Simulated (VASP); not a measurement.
# V: formation energy of a vacancy on the V site

Wanted: what a vacancy on the V site costs in V and how the lattice relaxes round it.

Method: PBEsol, no spin polarisation; plane waves and PAW (V), in VASP 6.6.1.

Report form: the programs' logs are mostly left out.

### Step 1. The host crystal

The structure is cubic, space group Im-3m (No. 229). The conventional cell has a = 3.020 Å, b = 3.020 Å, c = 3.020 Å, α = 90.00°, β = 90.00°, γ = 90.00°. V has 8 V at 2.62 Å nearest.

As a file:

```
V
1.0
    -1.51000    1.51000    1.51000
     1.51000   -1.51000    1.51000
     1.51000    1.51000   -1.51000
V
1
Cartesian
  0.0000 0.0000 0.0000
```

### Step 2. The host at zero pressure

The later steps need the crystal at this functional's own lattice; a raised cutoff keeps the stress reliable while the cell changes.

The input, INCAR:

```
SYSTEM = V
PREC = Accurate
ENCUT = 350
EDIFF = 1E-06
NELM = 120
ISMEAR = 1
SIGMA = 0.15
LREAL = .FALSE.
ALGO = Normal
GGA = PS
NBANDS = 8
LASPH = .TRUE.
LORBIT = 11
LWAVE = .FALSE.
LCHARG = .FALSE.
KPAR = 8
IBRION = 2
NSW = 40
ISIF = 3
EDIFFG = -0.02
POTIM = 0.4
```

The input, POSCAR:

```
V
1.0
   -1.5100000000      1.5100000000      1.5100000000
    1.5100000000     -1.5100000000      1.5100000000
    1.5100000000      1.5100000000     -1.5100000000
V
1
Direct
    0.0000000000      0.0000000000      0.0000000000
```

The input, KPOINTS:

```
Automatic mesh
0
Gamma
15 15 15
0 0 0
```

Potentials, in the order of the species: V (PBE family, release 64).

On the command line:

```
$ mpirun -np 8 vasp_std
```

Wall time 10 s (8 MPI ranks of AMD EPYC 7R43, shared host); peak memory 0.73 GiB; 74 s of CPU time.

This run has no spin polarisation, although V can carry a moment. Its electron count is odd, so without a moment it is a metal by construction. The PAW data sets were made with PBE, which is usual practice but a small mismatch for other functionals. The data set V keeps the semicore shell frozen, which is cheaper and a little less accurate. The run keeps the 48 symmetry operations of its start, so it cannot find a distortion of lower symmetry.

Step by step:

| step | energy less that of the first step (eV) | largest force (eV/Å) | pressure (GPa) | volume (Å³) |
| --- | --- | --- | --- | --- |
| 1 | 0.0000 | 0.0000 | -13.73 | 13.77 |
| 2 | -0.0142 | 0.0000 | 14.51 | 11.97 |
| 3 | -0.0472 | 0.0000 | -0.11 | 12.75 |

| conventional cell, symmetrised | before | after | change |
| --- | --- | --- | --- |
| a (Å) | 3.020 | 2.943 | -2.5 % |
| b (Å) | 3.020 | 2.943 | -2.5 % |
| c (Å) | 3.020 | 2.943 | -2.5 % |
| volume (Å³/atom) | 13.77 | 12.75 | -7.4 % |

Final coordinates:

```xyz
1
Lattice="-1.4716 1.4716 1.4716 1.4716 -1.4716 1.4716 1.4716 1.4716 -1.4716" Properties=species:S:1:pos:R:3 pbc="T T T"
V     0.0000    0.0000    0.0000
```

Numbers from this step:

| Quantity | Value |
| --- | --- |
| electronic cycles | 26 |
| electrons | 5 |
| free energy (TOTEN) | -9.610 eV |
| energy at zero smearing | -9.611 eV |
| Fermi energy | 6.521 eV |
| metallic | yes |

The run ended after 3 ionic steps, 0.047 eV below its first step, once forces and stress met EDIFFG = -0.02.

### Step 3. Relax the host again, on a new basis

The volume changed by more than 5 %, so the plane waves of the start no longer fit; a second relaxation removes that error.

INCAR, as its differences from that of step 2:

```diff
@@ -17,3 +17,3 @@
 IBRION = 2
-NSW = 40
+NSW = 30
 ISIF = 3
```

The input, POSCAR:

```
V
1.0
   -1.4716252555      1.4716252555      1.4716252555
    1.4716252555     -1.4716252555      1.4716252555
    1.4716252555      1.4716252555     -1.4716252555
V
1
Direct
    0.0000000000      0.0000000000      0.0000000000
```

The input, KPOINTS:

```
Automatic mesh
0
Gamma
16 16 16
0 0 0
```

On the command line:

```
$ mpirun -np 8 vasp_std
```

Elapsed: 4.6 s, on 8 MPI ranks; peak memory 0.69 GiB; 30 s of CPU time.

Little changed from the start: no atom moved by 0.005 Å and no cell edge by 0.1 %.

This step gave:

```yaml
electronic_cycles: 12
free_energy_toten: -9.603 eV
energy_at_zero_smearing: -9.603 eV
fermi_energy: 6.532 eV
```

The start already met the threshold, so nothing moved.

### Step 4. The perfect supercell

System of this step: V. The cell holds 54 atoms: 54 V. Its edges and angles: a = 8.830 Å, b = 8.830 Å, c = 8.830 Å, α = 90.0°, β = 90.0°, γ = 90.0°. It derives from V.

The same cell, mesh and cutoff without the defect give the energy to subtract and, in a gapped host, the band edges to count from, so that most errors cancel.

The input, INCAR:

```
SYSTEM = V
PREC = Normal
ENCUT = 300
EDIFF = 1E-05
NELM = 120
ISMEAR = 1
SIGMA = 0.2
LREAL = Auto
ALGO = Fast
GGA = PS
NBANDS = 176
LASPH = .TRUE.
LORBIT = 11
LWAVE = .FALSE.
LCHARG = .FALSE.
KPAR = 4
NCORE = 2
```

The input, POSCAR:

```
V
1.0
    8.8297515330      0.0000000000      0.0000000000
    0.0000000000      8.8297515330      0.0000000000
    0.0000000000      0.0000000000      8.8297515330
V
54
Direct
    0.0000000000      0.0000000000      0.0000000000
    0.3333333333      0.0000000000      0.0000000000
    0.6666666667      0.0000000000      0.0000000000
    0.0000000000      0.3333333333      0.0000000000
    0.0000000000      0.0000000000      0.3333333333
    0.1666666667      0.1666666667      0.1666666667
    0.3333333333      0.3333333333      0.0000000000
    0.3333333333      0.0000000000      0.3333333333
    0.5000000000      0.1666666667      0.1666666667
    0.6666666667      0.3333333333      0.0000000000
    0.6666666667      0.0000000000      0.3333333333
    0.8333333333      0.1666666667      0.1666666667
    0.0000000000      0.6666666667      0.0000000000
    0.0000000000      0.3333333333      0.3333333333
    0.1666666667      0.5000000000      0.1666666667
    0.3333333333      0.6666666667      0.0000000000
    0.0000000000      0.0000000000      0.6666666667
    0.1666666667      0.1666666667      0.5000000000
    0.3333333333      0.3333333333      0.3333333333
    0.5000000000      0.5000000000      0.1666666667
    0.6666666667      0.6666666667      0.0000000000
    0.3333333333      0.0000000000      0.6666666667
    0.5000000000      0.1666666667      0.5000000000
    0.6666666667      0.3333333333      0.3333333333
    0.8333333333      0.5000000000      0.1666666667
    0.6666666667      0.0000000000      0.6666666667
    0.8333333333      0.1666666667      0.5000000000
    0.0000000000      0.6666666667      0.3333333333
    0.1666666667      0.8333333333      0.1666666667
    0.0000000000      0.3333333333      0.6666666667
    0.1666666667      0.5000000000      0.5000000000
    0.3333333333      0.6666666667      0.3333333333
    0.5000000000      0.8333333333      0.1666666667
    0.1666666667      0.1666666667      0.8333333333
    0.3333333333      0.3333333333      0.6666666667
    0.5000000000      0.5000000000      0.5000000000
    0.6666666667      0.6666666667      0.3333333333
    0.8333333333      0.8333333333      0.1666666667
    0.5000000000      0.1666666667      0.8333333333
    0.6666666667      0.3333333333      0.6666666667
    0.8333333333      0.5000000000      0.5000000000
    0.8333333333      0.1666666667      0.8333333333
    0.0000000000      0.6666666667      0.6666666667
    0.1666666667      0.8333333333      0.5000000000
    0.1666666667      0.5000000000      0.8333333333
    0.3333333333      0.6666666667      0.6666666667
    0.5000000000      0.8333333333      0.5000000000
    0.5000000000      0.5000000000      0.8333333333
    0.6666666667      0.6666666667      0.6666666667
    0.8333333333      0.8333333333      0.5000000000
    0.8333333333      0.5000000000      0.8333333333
    0.1666666667      0.8333333333      0.8333333333
    0.5000000000      0.8333333333      0.8333333333
    0.8333333333      0.8333333333      0.8333333333
```

The input, KPOINTS:

```
Automatic mesh
0
Monkhorst-Pack
4 4 4
0 0 0
```

On the command line:

```
$ mpirun -np 8 vasp_std
```

Run time: 89 s. Hardware: 8 MPI ranks; peak memory 1.7 GiB.

This run has no spin polarisation, although V can carry a moment.

Numbers from this step:

```
electronic cycles       : 19
electrons               : 270
free energy (TOTEN)     : -518.7480 eV
energy at zero smearing : -518.7173 eV
Fermi energy            : 6.522 eV
```

The host is treated as a metal, as its relaxation found a gap under 0.3 eV or none, and only the neutral defect is run.

### Step 5. The defect cell

System of this step: V. The cell holds 53 atoms: 53 V. Cell: a = 8.830 Å, b = 8.830 Å, c = 8.830 Å, α = 90.0°, β = 90.0°, γ = 90.0°. It derives from V. Nearest the centre at fractional (0.000, 0.000, 0.000): V5 at 2.55 Å, V11 at 2.55 Å, V28 at 2.55 Å, V53 at 2.55 Å, V51 at 2.55 Å, V41 at 2.55 Å, V37 at 2.55 Å, V33 at 2.55 Å.

The host is treated as a metal, since its gap is under 0.3 eV or closed. The run keeps 48 symmetry operations, which cuts the number of k-points but bars distortions that break them. The atoms relax at the host's fixed cell.

INCAR, as its differences from that of step 4:

```diff
@@ -14,4 +14,11 @@
 LWAVE = .FALSE.
-LCHARG = .FALSE.
+LCHARG = .TRUE.
 KPAR = 4
 NCORE = 2
+IBRION = 2
+NSW = 50
+ISIF = 2
+EDIFFG = -0.03
+POTIM = 0.4
+MAXMIX = 40
+ISYM = 2
```

The input, POSCAR:

```
V
1.0
    8.8297515330      0.0000000000      0.0000000000
    0.0000000000      8.8297515330      0.0000000000
    0.0000000000      0.0000000000      8.8297515330
V
53
Direct
    0.3333333300      0.0000000000      0.0000000000
    0.6666666700      0.0000000000      0.0000000000
    0.0000000000      0.3333333300      0.0000000000
    0.0000000000      0.0000000000      0.3333333300
    0.1666666700      0.1666666700      0.1666666700
    0.3333333300      0.3333333300      0.0000000000
    0.3333333300      0.0000000000      0.3333333300
    0.5000000000      0.1666666700      0.1666666700
    0.6666666700      0.3333333300      0.0000000000
    0.6666666700      0.0000000000      0.3333333300
    0.8333333300      0.1666666700      0.1666666700
    0.0000000000      0.6666666700      0.0000000000
    0.0000000000      0.3333333300      0.3333333300
    0.1666666700      0.5000000000      0.1666666700
    0.3333333300      0.6666666700      0.0000000000
    0.0000000000      0.0000000000      0.6666666700
    0.1666666700      0.1666666700      0.5000000000
    0.3333333300      0.3333333300      0.3333333300
    0.5000000000      0.5000000000      0.1666666700
    0.6666666700      0.6666666700      0.0000000000
    0.3333333300      0.0000000000      0.6666666700
    0.5000000000      0.1666666700      0.5000000000
    0.6666666700      0.3333333300      0.3333333300
    0.8333333300      0.5000000000      0.1666666700
    0.6666666700      0.0000000000      0.6666666700
    0.8333333300      0.1666666700      0.5000000000
    0.0000000000      0.6666666700      0.3333333300
    0.1666666700      0.8333333300      0.1666666700
    0.0000000000      0.3333333300      0.6666666700
    0.1666666700      0.5000000000      0.5000000000
    0.3333333300      0.6666666700      0.3333333300
    0.5000000000      0.8333333300      0.1666666700
    0.1666666700      0.1666666700      0.8333333300
    0.3333333300      0.3333333300      0.6666666700
    0.5000000000      0.5000000000      0.5000000000
    0.6666666700      0.6666666700      0.3333333300
    0.8333333300      0.8333333300      0.1666666700
    0.5000000000      0.1666666700      0.8333333300
    0.6666666700      0.3333333300      0.6666666700
    0.8333333300      0.5000000000      0.5000000000
    0.8333333300      0.1666666700      0.8333333300
    0.0000000000      0.6666666700      0.6666666700
    0.1666666700      0.8333333300      0.5000000000
    0.1666666700      0.5000000000      0.8333333300
    0.3333333300      0.6666666700      0.6666666700
    0.5000000000      0.8333333300      0.5000000000
    0.5000000000      0.5000000000      0.8333333300
    0.6666666700      0.6666666700      0.6666666700
    0.8333333300      0.8333333300      0.5000000000
    0.8333333300      0.5000000000      0.8333333300
    0.1666666700      0.8333333300      0.8333333300
    0.5000000000      0.8333333300      0.8333333300
    0.8333333300      0.8333333300      0.8333333300
```

KPOINTS is that of step 4.

On the command line:

```
$ mpirun -np 8 vasp_std
```

It took 11 min on 8 MPI ranks; peak memory 2 GiB.

The steps of the relaxation:

| step | energy less that of the first step (eV) | largest force (eV/Å) |
| --- | --- | --- |
| 1 | 0.0000 | 0.3147 |
| 2 | -0.0562 | 0.2816 |
| 3 | -0.1859 | 0.2833 |
| 4 | -0.1544 | 0.4459 |
| 5 | -0.2284 | 0.2573 |
| 6 | -0.2875 | 0.2050 |
| 7 | -0.3499 | 0.1692 |
| 8 | -0.3543 | 0.1430 |
| 9 | -0.3546 | 0.1447 |
| 10 | -0.3748 | 0.0731 |
| 11 | -0.3820 | 0.0520 |
| 12 | -0.3830 | 0.0570 |
| 13 | -0.3876 | 0.0343 |
| 14 | -0.3892 | 0.0258 |

The atoms that moved most (Å):

| atom | dx | dy | dz | length |
| --- | --- | --- | --- | --- |
| V53 | 0.086 | 0.086 | 0.086 | 0.149 |
| V41 | 0.086 | -0.086 | 0.086 | 0.149 |
| V37 | 0.086 | 0.086 | -0.086 | 0.149 |
| V51 | -0.086 | 0.086 | 0.086 | 0.149 |
| V11 | 0.086 | -0.086 | -0.086 | 0.149 |
| V28 | -0.086 | 0.086 | -0.086 | 0.149 |
| V33 | -0.086 | -0.086 | 0.086 | 0.149 |
| V5 | -0.086 | -0.086 | -0.086 | 0.149 |

Numbers from this step:

* electronic cycles: 141
* electrons: 265
* free energy (TOTEN): -506.5391 eV
* energy at zero smearing: -506.5125 eV
* Fermi energy: 6.389 eV

Valence density in the ac plane at fractional y = 0.000, through the centre, with atoms of V within 0.45 Å of it. It is the smooth field of the valence electrons, not physical close to the nuclei.

Ten even steps from '_' (0.1 e/Å³) to '@' (2.0 e/Å³), each cell a mean:
```
____________..==####--........++##**--..__________
____________..::----..........::--::....__________
____________............____............__________
__________....______________________....__________
________........____________________......________
......................______......................
==--....__....==++==::..____..--++++--..____..::--
@@++::____..::**@@##::..____..==@@@@==..____..--##
%%++::____..::++##**::..____..==####==..____..--##
==::....____..::--::..______....::::....____..::--
......________......__________........______......
......________________________________________....
......______________________________________......
::....______..........______............____....::
**==..____....==++==....____..--++++--..____..::++
@@**::____..::**@@##::..____..==@@%%==..____..--%%
**==....__..::++%%**::..____..==####==..____..::++
::............::--::....____..::----::..........::
______................________................____
__________....______________________......________
__________......____________________....__________
____________............................__________
____________..--++++::........--++==::..__________
____________..++@@%%--......::**@@%%--..__________
```
Columns run along a (8.8 Å), rows up along c (8.8 Å). Atoms in or near the plane, at fractional coordinates: V at (0.34, 0.00), V at (0.66, 0.00), V at (0.00, 0.34), V at (0.33, 0.33), V at (0.67, 0.33), V at (0.00, 0.66), V at (0.33, 0.67), V at (0.67, 0.67).

The run ended after 14 ionic steps, 0.389 eV below its first step, once the forces on the free atoms met EDIFFG = -0.03.

The 8 first neighbours (V) lie 2.55 Å from the site in the perfect crystal and 2.40 Å on average after the relaxation (-5.8 %).

### Step 6. Formation energies

This step: point defect, PBEsol; plane waves and PAW (VASP 6.6.1).

No new run; the numbers come from the runs before.

Numbers from this step:

```
formation energy of the neutral defect : 2.599 eV
```

Formation energy:

| formation energy (eV) | largest move (Å) |
| --- | --- |
| 2.599 | 0.1486 |

E_f is E(defect cell) less E(perfect cell), corrected for the atoms exchanged with their references.

References, in eV an atom: V -9.606 (the host). They were run at the supercell's cutoff and functional, without U, and count each element from its own phase.

### Step 7. Outcome

- formation energy at charge 0: 2.599 eV

What this shows: A vacancy on the V site costs 2.60 eV, with every exchanged atom at the energy of its element. The 8 first neighbours (V) lie 2.55 Å from the site in the perfect crystal and 2.40 Å on average after the relaxation (-5.8 %). With metallic smearing the value can move by tenths of an eV with the k mesh. The supercell of 54 atoms is small, so interactions between images remain.

[Lines on the potential files, build, host, timing and source positions are cut from VASP's logs without a mark.]

[Logs are printed without paths, hosts, clocks, repeated set-up lines and the standing remarks that a program may print on its own settings, such as how far it seeks lower states.]

[Hosts, paths, dates, database ids (printed as entryN), source tags and the programs' standing remarks are cut or masked in the printed files.]

[Runs that stopped without an error message from VASP are left out.]

[In band tables of VASP the shares of atoms and orbitals are scaled to a sum of 1 inside the atoms' spheres.]
